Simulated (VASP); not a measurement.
VASP runs on Ba share one base input (revPBE GGA, plane waves, VASP's PBE PAW potentials (set 64)) and change the settings named in each case.

### KPOINTS
```
Automatic mesh
0
G
  9 9 1
```

**INCAR**
```
# general
SYSTEM   =  Ba
PREC     =  Accurate
ENCUT    =  300
LREAL    =  .FALSE.
LASPH    =  .TRUE.

# electronic loop
EDIFF    =  1E-6
NELM     =  100
ALGO     =  Normal
LMAXMIX  =  4

# smearing
ISMEAR   =  0
SIGMA    =  0.05

# functional
GGA      =  RE

# ions
ISIF     =  2

# output
LWAVE    =  .FALSE.
LCHARG   =  .FALSE.
```

**POSCAR**
```
Ba
1
    5.0200000000     0.0000000000     0.0000000000
    0.0000000000     5.0200000000     0.0000000000
    0.0000000000     0.0000000000    21.5300000000
Ba
4
Direct
  0.0003600000  -0.0180060000   0.4409900000
  0.4883260000   0.5274870000   0.3265480000
 -0.0128780000   0.0030920000   0.6728760000
  0.5241930000   0.4874270000   0.5595860000
```

POTCAR, in this order: Ba_sv (PBE.64 set). Program: vasp_std.

```
change                                  E(σ→0) (eV/atom)  largest force (eV/Å)    −TS (eV)
--------------------------------------  ----------------  --------------------  ----------
base run                                         -1.4716                 0.377     -0.0047
GGA removed, POTCAR Ba_sv (LDA.64 set)           -1.8801                 0.363     -0.0044
GGA = PE                                         -1.6381                 0.375  (withheld)
GGA = PS                                         -1.8330                 0.375     -0.0042
GGA = RP                                         -1.4462            (withheld)     -0.0048
GGA = 91                                         -1.6659                 0.365     -0.0048
```

Fill in the missing entries.

- GGA = RP, largest force (eV/Å): 0.379
- GGA = PE, −TS (eV): -0.0043

Energies of different potentials or functionals have different zeros.  The cell holds a wide vacuum, so values per volume refer to the whole cell. Unless said otherwise, spin-orbit coupling is left out, though it shifts the bands of the heavy elements here.

Left out are runs that ran out of time, are held back, or changed the cell or the kind of run, fixed moments of cells without a moment, rows past the twelfth, gaps on odd meshes, pressures of charged cells and columns that move by less than the noise.

The cell is a sheet or thin cut with vacuum, built from a generated structure.
